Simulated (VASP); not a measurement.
# NbTe2 (Fm-3m) in VASP: notebook

Runs on NbTe2. Level: PBEsol. Tasks: relaxation of cell and atoms.

Program: VASP 6.6.1. These are calculated values, not measurements. Logs are shortened: lines on timing, memory, paths and dates and some standing lists are left out, and cuts for length are marked.

### Step 1. The cell of the first run

Symmetry: Fm-3m, No. 225, cubic system. Conventional cell: a = 6.680 Å, b = 6.680 Å, c = 6.680 Å, α = 90.00°, β = 90.00°, γ = 90.00°. Nb (site symmetry m-3m) has 8 Te at 2.89 Å within 3.8 Å. Within 3.8 Å of Te (site symmetry -43m) lie 4 Nb at 2.89 Å and 6 Te at 3.34 Å.

### Step 2. Relaxation of cell and atoms, PBEsol, target pressure 15 GPa, at which the enthalpy is minimised

INCAR reads:

```
SYSTEM = NbTe2
PREC = Accurate
ENCUT = 500
EDIFF = 1E-7
ISMEAR = 0
SIGMA = 0.05
LREAL = .FALSE.
LASPH = .TRUE.
NELM = 120
ALGO = Normal
ISIF = 3
LWAVE = .FALSE.
LCHARG = .FALSE.
GGA = PS
IBRION = 2
NSW = 50
EDIFFG = -0.03
PSTRESS = 150.0
GGA_COMPAT = .FALSE.
NELMIN = 4
```

KPOINTS reads:

```
Automatic mesh
0
G
  5 5 5
  0 0 0
```

POSCAR reads:

```
NbTe2
1.0
    0.0000000000      3.3400000000      3.3400000000
    3.3400000000      0.0000000000      3.3400000000
    3.3400000000      3.3400000000      0.0000000000
Nb Te
1 2
Direct
    0.0000000000      0.0000000000      0.0000000000
    0.2500000000      0.2500000000      0.2500000000
    0.7500000000      0.7500000000      0.7500000000
```

Potentials or basis: VASP PAW PBE potentials, release 64 (Nb_sv, Te).

Run with:

```
> cat potpaw_PBE.64/Nb_sv/POTCAR potpaw_PBE.64/Te/POTCAR > POTCAR
> mpirun -np 1 vasp_std > vasp.out
```

OUTCAR:

```text
SYSTEM = NbTe2
   PREC = Accurate
   ENCUT = 500
   EDIFF = 1E-7
   ISMEAR = 0
   LREAL = .FALSE.
   LASPH = .TRUE.
   NELM = 120
   ISIF = 3
   GGA = PS
   IBRION = 2
   NSW = 50
   EDIFFG = -0.03
   PSTRESS = 150.0
   NELMIN = 4

 ion  position               nearest neighbor table
   1  0.000  0.000  0.000-   3 2.89   3 2.89   3 2.89   2 2.89   3 2.89   2 2.89   2 2.89   2 2.89

   2  0.250  0.250  0.250-   1 2.89   1 2.89   1 2.89   1 2.89   3 3.34   3 3.34   3 3.34   3 3.34
                             3 3.34   3 3.34
   3  0.750  0.750  0.750-   1 2.89   1 2.89   1 2.89   1 2.89   2 3.34   2 3.34   2 3.34   2 3.34
                             2 3.34   2 3.34

  LATTYP: Found a face centered cubic cell.
 ALAT       =     6.6800000000

  Lattice vectors:

 A1 = (   0.0000000000,   3.3400000000,   3.3400000000)
 A2 = (   3.3400000000,   0.0000000000,   3.3400000000)
 A3 = (   3.3400000000,   3.3400000000,   0.0000000000)

Analysis of symmetry for initial positions (statically):
=====================================================================
 Subroutine PRICEL returns:
 Original cell was already a primitive cell.

 Routine SETGRP: Setting up the symmetry group for a
 face centered cubic supercell.

 Subroutine GETGRP returns: Found 48 space group operations
 (whereof 48 operations were pure point group operations)
 out of a pool of 48 trial point group operations.

The static configuration has the point symmetry O_h .

Analysis of symmetry for dynamics (positions and initial velocities):
=====================================================================
 Subroutine PRICEL returns:
 Original cell was already a primitive cell.

 Routine SETGRP: Setting up the symmetry group for a
 face centered cubic supercell.

 Subroutine GETGRP returns: Found 48 space group operations
 (whereof 48 operations were pure point group operations)
 out of a pool of 48 trial point group operations.

The dynamic configuration has the point symmetry O_h .

 Subroutine INISYM returns: Found 48 space group operations
 (whereof 48 operations are pure point group operations),
 and found     1 'primitive' translations

----------------------------------------------------------------------------------------

                                     Primitive cell

  volume of cell :      74.5194

  direct lattice vectors                    reciprocal lattice vectors
     0.000000000  3.340000000  3.340000000    -0.149700599  0.149700599  0.149700599
     3.340000000  0.000000000  3.340000000     0.149700599 -0.149700599  0.149700599
     3.340000000  3.340000000  0.000000000     0.149700599  0.149700599 -0.149700599

  length of vectors
     4.723473298  4.723473298  4.723473298     0.259289043  0.259289043  0.259289043

  position of ions in fractional coordinates (direct lattice)
     0.000000000  0.000000000  0.000000000
     0.250000000  0.250000000  0.250000000
     0.750000000  0.750000000  0.750000000

  ion indices of the primitive-cell ions
   primitive index   ion index
                 1           1
                 2           2
                 3           3

----------------------------------------------------------------------------------------

 KPOINTS: Automatic mesh

Automatic generation of k-mesh.
 Grid dimensions read from file:
 generate k-points for:    5    5    5

 Generating k-lattice:

  Cartesian coordinates                     Fractional coordinates (reciprocal lattice)
    -0.029940120  0.029940120  0.029940120     0.200000000  0.000000000  0.000000000
     0.029940120 -0.029940120  0.029940120     0.000000000  0.200000000  0.000000000
     0.029940120  0.029940120 -0.029940120     0.000000000  0.000000000  0.200000000

  Length of vectors
     0.051857809  0.051857809  0.051857809

  Shift w.r.t. Gamma in fractional coordinates (k-lattice)
     0.000000000  0.000000000  0.000000000

 Subroutine IBZKPT returns following result:
 ===========================================

 Found     10 irreducible k-points:

 Following reciprocal coordinates:
            Coordinates               Weight
  0.000000  0.000000  0.000000      1.000000
  0.200000  0.000000  0.000000      8.000000
  0.400000  0.000000  0.000000      8.000000
  0.200000  0.200000  0.000000      6.000000
  0.400000  0.200000  0.000000     24.000000
 -0.400000  0.200000  0.000000     24.000000
 -0.200000  0.200000  0.000000     12.000000
  0.400000  0.400000  0.000000      6.000000
 -0.400000  0.400000  0.000000     12.000000
 -0.400000  0.400000  0.200000     24.000000
   k-points           NKPTS =     10   k-points in BZ     NKDIM =     10   number of bands    NBANDS=     16
   number of dos      NEDOS =    301   number of ions     NIONS =      3
   total plane-waves  NPLWV =  46656
   dimension x,y,z NGX =    36 NGY =   36 NGZ =   36
   dimension x,y,z NGXF=    72 NGYF=   72 NGZF=   72
   ions per type =               1   2
   NGX,Y,Z   is equivalent  to a cutoff of  12.67, 12.67, 12.67 a.u.
   NGXF,Y,Z  is equivalent  to a cutoff of  25.34, 25.34, 25.34 a.u.
 SYSTEM =  NbTe2
   PREC   = accura    normal or accurate (medium, high low for compatibility)
   ISTART =      0    job   : 0-new  1-cont  2-samecut
   ICHARG =      2    charge: 1-file 2-atom 10-const
   ISPIN  =      1    spin polarized calculation?
   LNONCOLLINEAR =      F non collinear calculations
   LSORBIT =      F    spin-orbit coupling
   LASPH  =      T    aspherical Exc in radial PAW
   ENCUT  =  500.0 eV  36.75 Ry    6.06 a.u.   8.61  8.61  8.61*2*pi/ulx,y,z
   NELM   =    120;   NELMIN=  4; NELMDL= -5     # of ELM steps
   EDIFF  = 0.1E-06   stopping-criterion for ELM
   LREAL  =      F    real-space projection
   EDIFFG = -.3E-01   stopping-criterion for IOM
   NSW    =     50    number of steps for IOM
   IBRION =      2    ionic relax: 0-MD 1-quasi-New 2-CG
   NFREE  =      1    steps in history (QN), initial steepest desc. (CG)
   ISIF   =      3    stress and relaxation
   ISYM   =      2    0-nonsym 1-usesym 2-fastsym
   POTIM  = 0.5000    time-step for ionic-motion
   TEBEG  =    0.0;   TEEND  =   0.0 temperature during run
   PSTRESS=  150.0 pullay stress
   NELECT =      25.0000    total number of electrons
   NUPDOWN=      -1.0000    fix difference up-down
   EMIN   =  10.00;   EMAX   =-10.00  energy-range for DOS
   EFERMI =   0.00;   METHOD = LEGACY
   ISMEAR =     0;   SIGMA  =   0.05  broadening in eV -4-tet -1-fermi 0-gaus
   EFERMI_NEDOS =   21; number of points for ismear=-14 and -15
   IALGO  =     38    algorithm
   IMIX   =      4    mixing-type and parameters
     AMIX     =   0.40;   BMIX     =  1.00
     AMIX_MAG =   1.60;   BMIX_MAG =  1.00
  volume/ion in A,a.u.               =      24.84       167.63
  Fermi-wavevector in a.u.,A,eV,Ry     =   1.137536  2.149631 17.605768  1.293987
  Thomas-Fermi vector in A             =   2.274241
   LORBIT       =      0    0 simple, 1 ext, 2 COOP (PROOUT), +10 PAW based schemes
   GGA     = PS    functional components
   LHFCALC =     F    Hartree Fock is set to
   AEXX    =    0.0000 exact exchange contribution
   IVDW    =     0    specifies the selected vdW correction
   LEPSILON=     F    determine dielectric tensor
   LRPA    =     F    only Hartree local field effects (RPA)
 conjugate gradient relaxation of ions
 non-spin polarized calculation
 Gauss-broadening in eV      SIGMA  =   0.05
  energy-cutoff  :      500.00
  volume of cell :       74.52
 maximum number of plane-waves:      1917
   NGX = 17   NGY = 17   NGZ = 17

--------------------------------------- Ionic step        1  -------------------------------------------

 number of electron      24.9999999 magnetization

 Free energy of the ion-electron system (eV)
  ---------------------------------------------------
  ext. energy  EPLUGINS =         0.00000000
  ---------------------------------------------------
  free energy    TOTEN  =       -17.95039665 eV

  energy without entropy =      -17.93860270  energy(sigma->0) =      -17.94449968

 E-fermi :   9.0258     XC(G=0): -10.6262

 val. band max:        9.0256117117   @ k =  -0.4000   0.4000   0.2000
 cond. band min:       9.0926000789   @ k =   0.4000   0.4000   0.0000
 fundamental gap:      0.0669883672
 Fermi energy:         9.0257611019

 k-point     1 :       0.0000    0.0000    0.0000
  band No.  band energies     occupation
      1     -45.9391      2.00000
      2     -22.0747      2.00000
      3     -22.0747      2.00000
      4     -22.0747      2.00000
      5      -4.7697      2.00000
      6      -0.3198      2.00000
[... 8 lines left out ...]
     15      12.3277      0.00000
     16      12.3277      0.00000
[... 277 lines left out ...]
  FREE ENERGIE OF THE ION-ELECTRON SYSTEM (eV)
  ---------------------------------------------------
  free  energy   TOTEN  =       -17.6247930879 eV

  energy  without entropy=      -17.6131268185  energy(sigma->0) =      -17.61895995

  enthalpy is  TOTEN    =       -11.2693620563 eV   P V=        6.3554310316

--------------------------------------- Ionic step        4  -------------------------------------------

 number of electron      24.9999999 magnetization

 Free energy of the ion-electron system (eV)
  ---------------------------------------------------
  ext. energy  EPLUGINS =         0.00000000
  ---------------------------------------------------
  free energy    TOTEN  =       -17.59459451 eV

  energy without entropy =      -17.58289015  energy(sigma->0) =      -17.58874233

 E-fermi :  10.3437     XC(G=0): -11.0861

 val. band max:       10.3352083161   @ k =  -0.4000   0.2000   0.0000
 cond. band min:      10.3875126515   @ k =   0.4000   0.4000   0.0000
 fundamental gap:      0.0523043354
 Fermi energy:        10.3436908936

 k-point     1 :       0.0000    0.0000    0.0000
  band No.  band energies     occupation
      1     -44.2970      2.00000
      2     -20.4979      2.00000
      3     -20.4979      2.00000
      4     -20.4979      2.00000
      5      -4.0791      2.00000
      6       1.2306      2.00000
[... 8 lines left out ...]
     15      13.7270      0.00000
     16      13.7270      0.00000
[... 191 lines left out ...]
 POSITION                                       TOTAL-FORCE (eV/Angst)
 -----------------------------------------------------------------------------------
      6.46488      3.23244      3.23244        -0.000000      0.000000     -0.000000
      1.61622      1.61622      1.61622         0.000000      0.000000      0.000000
      4.84866      4.84866      4.84866        -0.000000     -0.000000     -0.000000
 -----------------------------------------------------------------------------------
    total drift:                               -0.000000      0.000000      0.000000

  FREE ENERGIE OF THE ION-ELECTRON SYSTEM (eV)
  ---------------------------------------------------
  free  energy   TOTEN  =       -17.5945945144 eV

  energy  without entropy=      -17.5828901488  energy(sigma->0) =      -17.58874233

  enthalpy is  TOTEN    =       -11.2704446156 eV   P V=        6.3241498988

 reached required accuracy - stopping structural energy minimisation
```

Wall time 45 s (1 thread of AMD EPYC 9R45 (Zen 5), shared host); peak memory 0.19 GiB.

What came out:

```yaml
Free_energy: -17.5946 eV
Relaxed_volume: 22.52 Å³/atom
Relaxed_cell: a = 4.571 Å, b = 4.571 Å, c = 4.571 Å, α = 60.00°, β = 60.00°, γ = 60.00°
Space_group_after_relaxing_to_0.1_Å: Fm-3m (No. 225)
Energy_change_on_relaxing_the_run_minimises_the_enthalpy: +118.6 meV/atom
Ionic_steps: 4
Pressure_after_relaxing: 14.9 GPa
Band_gap_on_the_k_mesh: zero (an odd number of electrons rules out a gap without spin polarisation)
```

The path:
```csv
step,energy change (eV),largest force (eV/Å),pressure (GPa),volume (Å³)
1,0.0000,0.0000,2.59,74.52
2,2.7818,0.0000,56.38,55.64
3,0.3256,0.0000,14.11,67.88
4,0.3558,0.0000,14.86,67.55
```

Final structure:
```
Nb Te
1.0
     0.00000    3.23244    3.23244
     3.23244    0.00000    3.23244
     3.23244    3.23244    0.00000
Nb Te
1 2
Direct
  0.00000 0.00000 0.00000
  0.25000 0.25000 0.25000
  0.75000 0.75000 0.75000
```

Caveat: the cell is relaxed towards a set pressure, so the run minimises the enthalpy, not the energy; the PAW data sets were made with another functional, which shifts forces and pressure a little; spin-orbit coupling is left out, which moves the levels of the heavy elements.

### Step 3. Relaxation of cell and atoms, PBEsol, target pressure 30 GPa, at which the enthalpy is minimised

INCAR reads:

```
SYSTEM = NbTe2
  PREC = Accurate
  ENCUT = 500
  EDIFF = 1E-7
  ISMEAR = 0
  SIGMA = 0.05
  LREAL = .FALSE.
  LASPH = .TRUE.
  NELM = 120
  ALGO = Normal
  ISIF = 3
  LWAVE = .FALSE.
  LCHARG = .FALSE.
  GGA = PS
  IBRION = 2
  NSW = 50
  EDIFFG = -0.03
  PSTRESS = 300.0
  GGA_COMPAT = .FALSE.
  NELMIN = 4
```

KPOINTS reads:

```
regular mesh
0
G
  5 5 5
  0 0 0
```

POSCAR is that of step 2.

Potentials or basis: VASP PAW PBE potentials, release 64 (Nb_sv, Te).

Run with:

```
> cat potpaw_PBE.64/Nb_sv/POTCAR potpaw_PBE.64/Te/POTCAR > POTCAR
> mpirun -np 1 vasp_std > vasp.out
```

Run time: 60 s. Hardware: 1 thread of AMD EPYC 9R45 (Zen 5), shared host; peak memory 0.19 GiB.

Results (log left out):

```yaml
Free_energy: -16.8434 eV
Relaxed_volume: 20.69 Å³/atom
Relaxed_cell: a = 4.444 Å, b = 4.444 Å, c = 4.444 Å, α = 60.00°, β = 60.00°, γ = 60.00°
Space_group_after_relaxing_to_0.1_Å: Fm-3m (No. 225)
Energy_change_on_relaxing_the_run_minimises_the_enthalpy: +369.0 meV/atom
Ionic_steps: 5
Pressure_after_relaxing: 29.9 GPa
Band_gap_on_the_k_mesh: zero (an odd number of electrons rules out a gap without spin polarisation)
```

The path:
| step | energy change (eV) | largest force (eV/Å) | pressure (GPa) | volume (Å³) |
| --- | --- | --- | --- | --- |
| 1 | 0.0000 | 0.0000 | 2.59 | 74.52 |
| 2 | 18.9916 | 0.0000 | 292.57 | 37.44 |
| 3 | 0.7877 | 0.0000 | 24.19 | 63.97 |
| 4 | 0.9713 | 0.0000 | 27.60 | 62.83 |
| 5 | 1.1070 | 0.0000 | 29.89 | 62.08 |

Final structure:
```
CELL_PARAMETERS angstrom
0.00000 3.14265 3.14265
3.14265 0.00000 3.14265
3.14265 3.14265 0.00000
ATOMIC_POSITIONS crystal
Nb 0.00000 0.00000 0.00000
Te 0.25000 0.25000 0.25000
Te 0.75000 0.75000 0.75000
```

Levels at points of the mesh, in eV from the Fermi level:
```tsv
k point	band 8	band 9	band 10	band 11	band 12	band 13	band 14	band 15	band 16
(0.00, 0.00, 0.00)	-6.00	-6.00	-0.80	-0.80	0.33	0.33	0.33	3.53	3.53
```

Caveat: the cell is relaxed towards a set pressure, so the run minimises the enthalpy, not the energy; the volume moved by over 15 % at a fixed basis, so the end points are rough; the PAW data sets were made with another functional, which shifts forces and pressure a little; spin-orbit coupling is left out, which moves the levels of the heavy elements.

(Continued in part 2 of 2.)
